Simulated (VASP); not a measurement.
## GeSb (space group P4/mmm): computed properties

Level of theory: PBEsol GGA, VASP's PBE PAW potentials (set 64) (plane waves; VASP).

```
Quantity                                                                        Result
----------------------------------  --------------------------------------------------
space group                                                               P4/mmm (123)
cell                                a = b = 2.9007 Å, c = 5.7896 Å, α = β = γ = 90.00°
volume per atom                                                          24.36 Å³/atom
band gap (over mesh and band path)            none (metal, semimetal or under 0.01 eV)
band gap with spin-orbit coupling                                      none (metallic)
density                                                                     6.63 g/cm³
optical Γ-point spectrum                                             27 (×2), 142 cm⁻¹
C11                                                                            186 GPa
C12                                                                           14.4 GPa
C13                                                                            4.1 GPa
C33                                                                            183 GPa
C44                                                                            8.4 GPa
C66                                                                           -9.5 GPa
```

```
CELL_PARAMETERS angstrom
      2.90073     0.00000     0.00000
      0.00000     2.90073     0.00000
      0.00000     0.00000     5.78957
ATOMIC_POSITIONS crystal
  Ge 0.00000 0.00000 0.00000
  Sb 0.00000 0.00000 0.50000
```

Finite-difference elastic constants of metals are sensitive to mesh and smearing; shear constants can be off by tens of GPa. Unless said otherwise, spin-orbit coupling is left out, though it shifts the bands of the heavy elements here.

The structure comes from a computed database's GeSb entry (P4/mmm); how it stands against other phases isn't given here. It was relaxed first. Symmetry was kept in the relaxation. The negative C66 means that the cell as computed is elastically unstable against in-plane shear, though so small a value could change sign with mesh and smearing. The electron count is odd and the run is not spin-polarised, which forces a metal.
